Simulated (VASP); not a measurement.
# CaI2 (P-3m1) in VASP: further runs

CaI2 is run at these levels: PBEsol; tasks: single point.

Program: VASP 6.6.1. These are calculated values, not measurements. Logs are shortened: lines on timing, memory, paths and dates and some standing lists are left out, and cuts for length are marked.

## (1) The cell of the first run

It takes space group P-3m1 (No. 164, trigonal). Conventional cell: a = 4.424 Å, b = 4.424 Å, c = 7.137 Å, α = 90.00°, β = 90.00°, γ = 120.00°. Within 4.1 Å of Ca (site symmetry -3m) lie 6 I at 3.12 Å. I (site symmetry 3m) has 3 Ca at 3.12 Å within 4.1 Å.

## (2) Single point, PBEsol

File INCAR:

```
ALGO = Normal ; EDIFF = 1E-6
ENCUT = 500 ; GGA = PS
GGA_COMPAT = F ; ISIF = 2
ISMEAR = 0 ; LASPH = T
LCHARG = F ; LREAL = F
LWAVE = F ; NBANDS = 19
NELM = 120 ; PREC = Accurate
SIGMA = 0.05
```

File KPOINTS:

```
k-points
0
Gamma
  10 10 6
```

File POSCAR:

```
CaI2
1.0
    4.4240998270      0.0000000000      0.0000000000
   -2.2120499135      3.8313828390      0.0000000000
    0.0000000000      0.0000000000      7.1369912304
Ca I
1 2
Direct
    0.0000000000      0.0000000000      0.0000000000
    0.3333333333      0.6666666667      0.2520000000
    0.6666666667      0.3333333333      0.7480000000
```

Potentials or basis: VASP PAW PBE potentials, release 64 (Ca_sv, I).

Command:

```
> cat potpaw_PBE.64/Ca_sv/POTCAR potpaw_PBE.64/I/POTCAR > POTCAR
> mpirun -np 1 vasp_std > vasp.out
```

OUTCAR:

```text
EDIFF = 1E-6
   ENCUT = 500
   GGA = PS
   ISIF = 2
   ISMEAR = 0
   LASPH = T
   LREAL = F
   NELM = 120
   PREC = Accurate

 ion  position               nearest neighbor table
   1  0.000  0.000  0.000-   2 3.12   3 3.12   2 3.12   3 3.12   3 3.12   2 3.12
   2  0.333  0.667  0.252-   1 3.12   1 3.12   1 3.12
   3  0.667  0.333  0.748-   1 3.12   1 3.12   1 3.12

  LATTYP: Found a hexagonal cell.
 ALAT       =     4.4240998270
 C/A-ratio  =     1.6132075472

  Lattice vectors:

 A1 = (   4.4240998270,   0.0000000000,   0.0000000000)
 A2 = (  -2.2120499135,   3.8313828390,   0.0000000000)
 A3 = (   0.0000000000,   0.0000000000,   7.1369912304)

Analysis of symmetry for initial positions (statically):
=====================================================================
 Subroutine PRICEL returns:
 Original cell was already a primitive cell.

 Routine SETGRP: Setting up the symmetry group for a
 hexagonal supercell.

 Subroutine GETGRP returns: Found 12 space group operations
 (whereof 12 operations were pure point group operations)
 out of a pool of 24 trial point group operations.

The static configuration has the point symmetry D_3d.

Analysis of symmetry for dynamics (positions and initial velocities):
=====================================================================
 Subroutine PRICEL returns:
 Original cell was already a primitive cell.

 Routine SETGRP: Setting up the symmetry group for a
 hexagonal supercell.

 Subroutine GETGRP returns: Found 12 space group operations
 (whereof 12 operations were pure point group operations)
 out of a pool of 24 trial point group operations.

The dynamic configuration has the point symmetry D_3d.

 Subroutine INISYM returns: Found 12 space group operations
 (whereof 12 operations are pure point group operations),
 and found     1 'primitive' translations

----------------------------------------------------------------------------------------

                                     Primitive cell

  volume of cell :     120.9750

  direct lattice vectors                    reciprocal lattice vectors
     4.424099827  0.000000000  0.000000000     0.226034683  0.130501185  0.000000000
    -2.212049914  3.831382839  0.000000000     0.000000000  0.261002370  0.000000000
     0.000000000  0.000000000  7.136991230     0.000000000  0.000000000  0.140115066
[... 82 lines left out ...]
   LSORBIT =      F    spin-orbit coupling
   LASPH  =      T    aspherical Exc in radial PAW
   ENCUT  =  500.0 eV  36.75 Ry    6.06 a.u.   8.07  8.07 13.01*2*pi/ulx,y,z
   NELM   =    120;   NELMIN=  2; NELMDL= -5     # of ELM steps
   EDIFF  = 0.1E-05   stopping-criterion for ELM
   LREAL  =      F    real-space projection
   EDIFFG = 0.1E-04   stopping-criterion for IOM
   NSW    =      0    number of steps for IOM
   IBRION =     -1    ionic relax: 0-MD 1-quasi-New 2-CG
   NFREE  =      0    steps in history (QN), initial steepest desc. (CG)
   ISIF   =      2    stress and relaxation
   ISYM   =      2    0-nonsym 1-usesym 2-fastsym
   POTIM  = 0.5000    time-step for ionic-motion
   TEBEG  =    0.0;   TEEND  =   0.0 temperature during run
   PSTRESS=    0.0 pullay stress
   NELECT =      24.0000    total number of electrons
   NUPDOWN=      -1.0000    fix difference up-down
   EMIN   =  10.00;   EMAX   =-10.00  energy-range for DOS
   EFERMI =   0.00;   METHOD = LEGACY
   ISMEAR =     0;   SIGMA  =   0.05  broadening in eV -4-tet -1-fermi 0-gaus
   EFERMI_NEDOS =   21; number of points for ismear=-14 and -15
   IALGO  =     38    algorithm
   IMIX   =      4    mixing-type and parameters
     AMIX     =   0.40;   BMIX     =  1.00
     AMIX_MAG =   1.60;   BMIX_MAG =  1.00
  volume/ion in A,a.u.               =      40.32       272.13
  Fermi-wavevector in a.u.,A,eV,Ry     =   0.954802  1.804314 12.403711  0.911647
  Thomas-Fermi vector in A             =   2.083582
   LORBIT       =      0    0 simple, 1 ext, 2 COOP (PROOUT), +10 PAW based schemes
   GGA     = PS    functional components
   LHFCALC =     F    Hartree Fock is set to
   AEXX    =    0.0000 exact exchange contribution
   IVDW    =     0    specifies the selected vdW correction
   LEPSILON=     F    determine dielectric tensor
   LRPA    =     F    only Hartree local field effects (RPA)
 non-spin polarized calculation
 Gauss-broadening in eV      SIGMA  =   0.05
  energy-cutoff  :      500.00
  volume of cell :      120.97
 maximum number of plane-waves:      3089
   NGX = 17   NGY = 17   NGZ = 27

 number of electron      23.9999997 magnetization

 Free energy of the ion-electron system (eV)
  ---------------------------------------------------
  ext. energy  EPLUGINS =         0.00000000
  ---------------------------------------------------
  free energy    TOTEN  =       -10.50438912 eV

  energy without entropy =      -10.50438912  energy(sigma->0) =      -10.50438912

 E-fermi :   1.5539     XC(G=0):  -8.0328

 val. band max:        1.3523164757   @ k =   0.0000   0.0000   0.0000
 cond. band min:       4.8271677920   @ k =   0.5000   0.0000   0.0000
 fundamental gap:      3.4748513163
 Fermi energy:         1.5538674371

 k-point     1 :       0.0000    0.0000    0.0000
  band No.  band energies     occupation
      1     -38.1852      2.00000
      2     -19.2952      2.00000
      3     -19.2656      2.00000
      4     -19.2656      2.00000
      5     -10.1253      2.00000
      6      -9.6497      2.00000
[... 505 lines left out ...]
      6      -9.6329      2.00000
[... 11 lines left out ...]
     18       7.5212      0.00000
     19       7.7462      0.00000

 [... further k-points ...]

------------------------ aborting loop because EDIFF is reached ----------------------------------------

  FORCE on cell =-STRESS in cart. coord.  units (eV):
  Direction    XX          YY          ZZ          XY          YZ          ZX
  --------------------------------------------------------------------------------------
  -------------------------------------------------------------------------------------
  Total       -0.1299567     -0.1299567     -0.3498000      0.0000000      0.0000000      0.0000000
  in kB       -1.7211300     -1.7211300     -4.6327061      0.0000000      0.0000000      0.0000000
  external PRESSURE =      -2.6916554 kB  Pullay stress =       0.0000000 kB

 VOLUME and BASIS-vectors are now :
 -----------------------------------------------------------------------------
  energy-cutoff  :      500.00
  volume of cell :      120.97
      direct lattice vectors                 reciprocal lattice vectors
     4.424099827  0.000000000  0.000000000     0.226034683  0.130501185  0.000000000
    -2.212049914  3.831382839  0.000000000     0.000000000  0.261002370  0.000000000
     0.000000000  0.000000000  7.136991230     0.000000000  0.000000000  0.140115066

 POSITION                                       TOTAL-FORCE (eV/Angst)
 -----------------------------------------------------------------------------------
      0.00000      0.00000      0.00000        -0.000000      0.000000      0.000000
     -0.00000      2.55426      1.79852        -0.000000      0.000000     -0.101485
      2.21205      1.27713      5.33847         0.000000      0.000000      0.101485
 -----------------------------------------------------------------------------------
    total drift:                               -0.000000     -0.000000     -0.000000

  FREE ENERGIE OF THE ION-ELECTRON SYSTEM (eV)
  ---------------------------------------------------
  free  energy   TOTEN  =       -10.5043891193 eV

  energy  without entropy=      -10.5043891193  energy(sigma->0) =      -10.50438912
```

OSZICAR:

```text
N       E                     dE             d eps       ncg     rms          rms(c)
DAV:   1     0.159606396378E+03    0.15961E+03   -0.10033E+04  2736   0.105E+03
DAV:   2    -0.106433569625E+01   -0.16067E+03   -0.15673E+03  3497   0.233E+02
DAV:   3    -0.995679650798E+01   -0.88925E+01   -0.88555E+01  3549   0.529E+01
DAV:   4    -0.105798221495E+02   -0.62303E+00   -0.62117E+00  5001   0.113E+01
DAV:   5    -0.105831251718E+02   -0.33030E-02   -0.33025E-02  3635   0.102E+00    0.481E+00
DAV:   6    -0.105111238093E+02    0.72001E-01   -0.12418E-01  3473   0.201E+00    0.270E+00
DAV:   7    -0.105019458205E+02    0.91780E-02   -0.13566E-01  3525   0.219E+00    0.587E-01
DAV:   8    -0.105040293478E+02   -0.20835E-02   -0.97756E-03  3557   0.650E-01    0.280E-01
DAV:   9    -0.105042851527E+02   -0.25580E-03   -0.57417E-04  3908   0.132E-01    0.879E-02
DAV:  10    -0.105043645996E+02   -0.79447E-04   -0.36135E-04  3618   0.967E-02    0.253E-02
DAV:  11    -0.105043763611E+02   -0.11761E-04   -0.33952E-05  3774   0.285E-02    0.155E-02
DAV:  12    -0.105043840804E+02   -0.77193E-05   -0.58823E-06  3305   0.137E-02    0.130E-02
DAV:  13    -0.105043889063E+02   -0.48260E-05   -0.67566E-06  3498   0.122E-02    0.561E-03
DAV:  14    -0.105043891193E+02   -0.21299E-06   -0.25076E-07  2324   0.269E-03
   1 F= -.10504389E+02 E0= -.10504389E+02  d E =-.414293E-11
```

stdout:

```text
POSCAR found type information on POSCAR CaI
 POSCAR found :  2 types and       3 ions
 scaLAPACK will be used
 -----------------------------------------------------------------------------
|                                                                             |
|                                                                             |
|     You enforced a specific xc type in the INCAR file but a different       |
|     I HOPE YOU KNOW WHAT YOU ARE DOING!                                     |
|                                                                             |
 -----------------------------------------------------------------------------

 LDA part: xc-table for (Slater+PW92), standard interpolation
 POSCAR, INCAR and KPOINTS ok, starting setup
 FFT: planning ... GRIDC
 FFT: planning ... GRID_SOFT
 FFT: planning ... GRID
 WAVECAR not read
 entering main loop
```

Run time: 2.6 min. Hardware: 1 thread of Intel Xeon 8481C, shared host; peak memory 0.33 GiB.

Results:

```yaml
Free_energy: -10.5044 eV
Pressure: -0.3 GPa
Largest_force: 0.101 eV/Å
Band_gap_on_the_k_mesh: 3.47 eV (least direct gap 4.18 eV)
```

Forces in eV/Å, atoms in the order of the input:
```
Ca   0.000  0.000  0.000
I    0.000  0.000 -0.101
I    0.000  0.000  0.101
```

Levels at points of the mesh, in eV from the valence-band top:
| k point | band 8 | band 9 | band 10 | band 11 | band 12 | band 13 | band 14 | band 15 | band 16 | band 17 |
| --- | --- | --- | --- | --- | --- | --- | --- | --- | --- | --- |
| (0.00, 0.00, 0.00) | -0.83 | -0.83 | -0.09 | -0.09 | 0.00 | 4.19 | 4.47 | 4.47 | 4.51 | 5.20 |
| (0.50, 0.00, 0.00) | -1.86 | -1.37 | -1.01 | -0.93 | -0.77 | 3.47 | 5.37 | 5.52 | 5.77 | 5.96 |
| (0.00, 0.00, 0.50) | -1.22 | -0.75 | -0.75 | -0.21 | -0.21 | 4.31 | 4.43 | 4.43 | 5.35 | 5.70 |
| (0.50, 0.00, 0.50) | -2.28 | -0.98 | -0.96 | -0.73 | -0.69 | 3.57 | 5.31 | 5.34 | 5.50 | 5.68 |

Caveat: the PAW data sets were made with another functional, which shifts forces and pressure a little; spin-orbit coupling is left out, which moves the levels of the heavy elements. A k mesh can miss the band edges.

[end of part 1 of 2]
